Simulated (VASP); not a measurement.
Calculation: PBE GGA, VASP's PBE PAW potentials (set 64) (plane waves; VASP 6.6.1).

Input for VASP

**INCAR**
```
! general
SYSTEM  = TiSe2 monolayer
PREC    = Normal
ENCUT   = 400
LREAL   = .False.
LASPH   = .True.

! electronic loop
EDIFF   = 1E-5
NELM    = 100
NELMIN  = 4
ALGO    = Normal
LMAXMIX = 4

! smearing
ISMEAR  = 1
SIGMA   = 0.1

! functional
GGA     = PE

! ions
IBRION  = 2
NSW     = 50
ISIF    = 4
EDIFFG  = -0.03

! output
LWAVE   = .True.
LCHARG  = .False.
```

**POSCAR**
```
TiSe2 monolayer
1
    3.5464755591     0.0000000000     0.0000000000
   -1.7732377796     3.0713379990     0.0000000000
    0.0000000000     0.0000000000    21.0844960051
Se Ti
2 1
Direct
  0.6666670000   0.3333330000   0.4196150000
  0.3333330000   0.6666670000   0.5803850000
  0.0000000000   0.0000000000   0.5000000000
```

### KPOINTS
```
Automatic mesh
0
Gamma
18 18 1
0 0 0
```

POTCAR, in this order: Se Ti_sv (PBE.64 set). Program: vasp_std.

What VASP printed:

OSZICAR:
```
...
DAV:  16    -0.179867389819E+02   -0.14380E-03   -0.11833E-04  1304   0.738E-02    0.568E-03
DAV:  17    -0.179868513899E+02   -0.11241E-03   -0.99392E-06  1000   0.238E-02    0.323E-03
DAV:  18    -0.179868895702E+02   -0.38180E-04   -0.23513E-06   864   0.974E-03    0.201E-03
DAV:  19    -0.179869055557E+02   -0.15986E-04   -0.62530E-07   680   0.474E-03    0.895E-04
DAV:  20    -0.179869088421E+02   -0.32864E-05   -0.50431E-07   832   0.292E-03
   1 F= -.17986909E+02 E0= -.17986940E+02  d E =-.179869E+02
       N       E                     dE             d eps       ncg     rms          rms(c)
DAV:   1    -0.182378033037E+02   -0.25090E+00   -0.11157E+01  1184   0.347E+01    0.237E+00
DAV:   2    -0.182111172963E+02    0.26686E-01   -0.12545E+00  1184   0.734E+00    0.186E+00
DAV:   3    -0.181796268501E+02    0.31490E-01   -0.76973E-01  1584   0.601E+00    0.129E+00
DAV:   4    -0.181475923903E+02    0.32034E-01   -0.10600E-01  1528   0.226E+00    0.358E-01
DAV:   5    -0.181446617074E+02    0.29307E-02   -0.98181E-03  1752   0.670E-01    0.101E-01
DAV:   6    -0.181449127633E+02   -0.25106E-03   -0.60045E-04  1280   0.200E-01    0.464E-02
DAV:   7    -0.181452747894E+02   -0.36203E-03   -0.48589E-04  1240   0.105E-01    0.276E-02
DAV:   8    -0.181458622647E+02   -0.58748E-03   -0.42610E-04  1216   0.124E-01    0.217E-02
DAV:   9    -0.181461721810E+02   -0.30992E-03   -0.13727E-04  1400   0.528E-02    0.117E-02
DAV:  10    -0.181463210373E+02   -0.14886E-03   -0.52022E-05  1328   0.346E-02    0.715E-03
DAV:  11    -0.181463997180E+02   -0.78681E-04   -0.21899E-05  1160   0.198E-02    0.189E-03
DAV:  12    -0.181464062459E+02   -0.65279E-05   -0.96813E-07   800   0.536E-03
   2 F= -.18146406E+02 E0= -.18146567E+02  d E =-.159497E+00
       N       E                     dE             d eps       ncg     rms          rms(c)
DAV:   1    -0.181876886131E+02   -0.41289E-01   -0.25469E+00  1184   0.167E+01    0.113E+00
DAV:   2    -0.181801201902E+02    0.75684E-02   -0.31778E-01  1184   0.368E+00    0.924E-01
DAV:   3    -0.181708951765E+02    0.92250E-02   -0.17608E-01  1520   0.292E+00    0.589E-01
DAV:   4    -0.181638915818E+02    0.70036E-02   -0.20384E-02  1512   0.103E+00    0.158E-01
DAV:   5    -0.181633014687E+02    0.59011E-03   -0.21136E-03  1680   0.301E-01    0.501E-02
DAV:   6    -0.181634665228E+02   -0.16505E-03   -0.13158E-04  1368   0.911E-02    0.225E-02
DAV:   7    -0.181636854748E+02   -0.21895E-03   -0.11695E-04  1200   0.487E-02    0.130E-02
DAV:   8    -0.181639453175E+02   -0.25984E-03   -0.95659E-05  1328   0.518E-02    0.101E-02
DAV:   9    -0.181641374359E+02   -0.19212E-03   -0.64555E-05  1360   0.309E-02    0.464E-03
DAV:  10    -0.181641921377E+02   -0.54702E-04   -0.10869E-05  1072   0.143E-02    0.387E-03
DAV:  11    -0.181642242423E+02   -0.32105E-04   -0.88785E-06  1080   0.104E-02    0.110E-03
DAV:  12    -0.181642255484E+02   -0.13061E-05   -0.34115E-07   616   0.290E-03
   3 F= -.18164226E+02 E0= -.18164215E+02  d E =-.177317E+00
       N       E                     dE             d eps       ncg     rms          rms(c)
DAV:   1    -0.181881280721E+02   -0.23904E-01   -0.11054E+00  1184   0.102E+01    0.856E-01
DAV:   2    -0.181852918735E+02    0.28362E-02   -0.19910E-01  1400   0.316E+00    0.775E-01
DAV:   3    -0.181772794529E+02    0.80124E-02   -0.88027E-02  1664   0.207E+00    0.309E-01
DAV:   4    -0.181746234971E+02    0.26560E-02   -0.13051E-02  1416   0.712E-01    0.126E-01
DAV:   5    -0.181742765438E+02    0.34695E-03   -0.15144E-03  1608   0.288E-01    0.319E-02
DAV:   6    -0.181742255679E+02    0.50976E-04   -0.89424E-05  1472   0.770E-02    0.136E-02
DAV:   7    -0.181742179980E+02    0.75698E-05   -0.28778E-05  1208   0.260E-02
   4 F= -.18174218E+02 E0= -.18174174E+02  d E =-.999245E-02
       N       E                     dE             d eps       ncg     rms          rms(c)
DAV:   1    -0.183140124507E+02   -0.13979E+00   -0.98934E+00  1184   0.304E+01    0.265E+00
DAV:   2    -0.182900079104E+02    0.24005E-01   -0.18692E+00  1400   0.995E+00    0.228E+00
DAV:   3    -0.182151158129E+02    0.74892E-01   -0.72659E-01  1624   0.617E+00    0.873E-01
DAV:   4    -0.181942881147E+02    0.20828E-01   -0.96118E-02  1392   0.200E+00    0.391E-01
DAV:   5    -0.181906991618E+02    0.35890E-02   -0.13828E-02  1648   0.875E-01    0.949E-02
DAV:   6    -0.181900295030E+02    0.66966E-03   -0.98833E-04  1440   0.264E-01    0.393E-02
DAV:   7    -0.181896688680E+02    0.36064E-03   -0.31751E-04  1440   0.929E-02    0.224E-02
DAV:   8    -0.181896596992E+02    0.91688E-05   -0.20395E-04  1512   0.657E-02    0.150E-02
DAV:   9    -0.181899239054E+02   -0.26421E-03   -0.81712E-05  1352   0.394E-02    0.691E-03
DAV:  10    -0.181900883032E+02   -0.16440E-03   -0.13387E-05  1064   0.214E-02    0.666E-03
DAV:  11    -0.181902012137E+02   -0.11291E-03   -0.58792E-06  1000   0.108E-02    0.196E-03
DAV:  12    -0.181902281466E+02   -0.26933E-04   -0.73917E-07   824   0.448E-03    0.208E-03
DAV:  13    -0.181902464367E+02   -0.18290E-04   -0.82599E-07   880   0.389E-03    0.395E-04
DAV:  14    -0.181902495612E+02   -0.31245E-05   -0.21528E-07   664   0.191E-03
   5 F= -.18190250E+02 E0= -.18190280E+02  d E =-.260240E-01
       N       E                     dE             d eps       ncg     rms          rms(c)
DAV:   1    -0.181960289763E+02   -0.57825E-02   -0.42795E-01  1184   0.633E+00    0.527E-01
DAV:   2    -0.181945647706E+02    0.14642E-02   -0.72468E-02  1384   0.195E+00    0.462E-01
DAV:   3    -0.181917724377E+02    0.27923E-02   -0.29951E-02  1656   0.125E+00    0.185E-01
DAV:   4    -0.181907777410E+02    0.99470E-03   -0.46520E-03  1392   0.433E-01    0.774E-02
DAV:   5    -0.181906385282E+02    0.13921E-03   -0.54296E-04  1624   0.174E-01    0.186E-02
DAV:   6    -0.181906211681E+02    0.17360E-04   -0.25941E-05  1144   0.426E-02    0.862E-03
DAV:   7    -0.181906242083E+02   -0.30403E-05   -0.13083E-05   832   0.196E-02
   6 F= -.18190624E+02 E0= -.18190690E+02  d E =-.263987E-01
       N       E                     dE             d eps       ncg     rms          rms(c)
DAV:   1    -0.182088974859E+02   -0.18276E-01   -0.71734E-01  1248   0.102E+01    0.793E-01
DAV:   2    -0.182027041355E+02    0.61934E-02   -0.17026E-01  1304   0.287E+00    0.721E-01
DAV:   3    -0.181952357204E+02    0.74684E-02   -0.82155E-02  1464   0.203E+00    0.328E-01
DAV:   4    -0.181922868585E+02    0.29489E-02   -0.83383E-03  1488   0.612E-01    0.810E-02
DAV:   5    -0.181921285428E+02    0.15832E-03   -0.60402E-04  1416   0.174E-01    0.365E-02
DAV:   6    -0.181920248014E+02    0.10374E-03   -0.93918E-05  1608   0.603E-02    0.162E-02
DAV:   7    -0.181920052962E+02    0.19505E-04   -0.51950E-05  1408   0.308E-02    0.107E-02
DAV:   8    -0.181920553896E+02   -0.50093E-04   -0.45434E-05  1240   0.378E-02    0.746E-03
DAV:   9    -0.181921428860E+02   -0.87496E-04   -0.10916E-05   960   0.155E-02    0.299E-03
DAV:  10    -0.181921965755E+02   -0.53689E-04   -0.34146E-06   928   0.780E-03    0.176E-03
DAV:  11    -0.181922436565E+02   -0.47081E-04   -0.25244E-06   944   0.603E-03    0.941E-04
DAV:  12    -0.181922556723E+02   -0.12016E-04   -0.41915E-07   744   0.318E-03    0.398E-04
DAV:  13    -0.181922619885E+02   -0.63162E-05   -0.23845E-07   728   0.192E-03
   7 F= -.18192262E+02 E0= -.18192413E+02  d E =-.163778E-02
       N       E                     dE             d eps       ncg     rms          rms(c)
DAV:   1    -0.181936138226E+02   -0.13582E-02   -0.49546E-02  1216   0.268E+00    0.205E-01
DAV:   2    -0.181931147909E+02    0.49903E-03   -0.10559E-02  1264   0.717E-01    0.184E-01
DAV:   3    -0.181926588791E+02    0.45591E-03   -0.54394E-03  1480   0.523E-01    0.883E-02
DAV:   4    -0.181923982465E+02    0.26063E-03   -0.63350E-04  1552   0.173E-01    0.207E-02
DAV:   5    -0.181923980491E+02    0.19743E-06   -0.37972E-05  1168   0.473E-02
   8 F= -.18192398E+02 E0= -.18192549E+02  d E =-.177384E-02
```

File OUTCAR:
```
------------------------ aborting loop because EDIFF is reached ----------------------------------------
  FORCE on cell =-STRESS in cart. coord.  units (eV):
  Direction    XX          YY          ZZ          XY          YZ          ZX
  --------------------------------------------------------------------------------------
  Total       -0.0954920     -0.0954920     -0.1375571      0.0000000     -0.0000000      0.0000000
  in kB       -0.6661775     -0.6661775     -0.9596344      0.0000000     -0.0000000      0.0000000
  external PRESSURE =      -0.7639965 kB  Pullay stress =       0.0000000 kB
  volume of cell :      229.66
      direct lattice vectors                 reciprocal lattice vectors
     3.539525763  0.000000000 -0.000000000     0.282523724  0.163115146  0.000000000
    -1.769762882  3.065319275  0.000000000    -0.000000000  0.326230291  0.000000000
    -0.000000000 -0.000000000 21.167375519     0.000000000 -0.000000000  0.047242512
  FREE ENERGIE OF THE ION-ELECTRON SYSTEM (eV)
  ---------------------------------------------------
  free  energy   TOTEN  =       -18.1923980491 eV

  energy  without entropy=      -18.1928523528  energy(sigma->0) =      -18.19254948

 reached required accuracy - stopping structural energy minimisation
```
(Selected blocks of OUTCAR.)

CONTCAR:
```
TiSe2 monolayer
   1.00000000000000
     3.5395257633847970    0.0000000000096687   -0.0000000000000000
    -1.7697628817339270    3.0653192754622127    0.0000000000000000
    -0.0000000000000001   -0.0000000000000000   21.1673755191915873
  Se              Ti
     2     1
Direct
     0.6666669999999968    0.3333330000000032    0.4267295038363666
     0.3333330000000032    0.6666669999999968    0.5732704961636335
     0.0000000000000000    0.0000000000000000    0.5000000000000000
```

The cell is a sheet with vacuum, built from TiSe2 (1T layered).
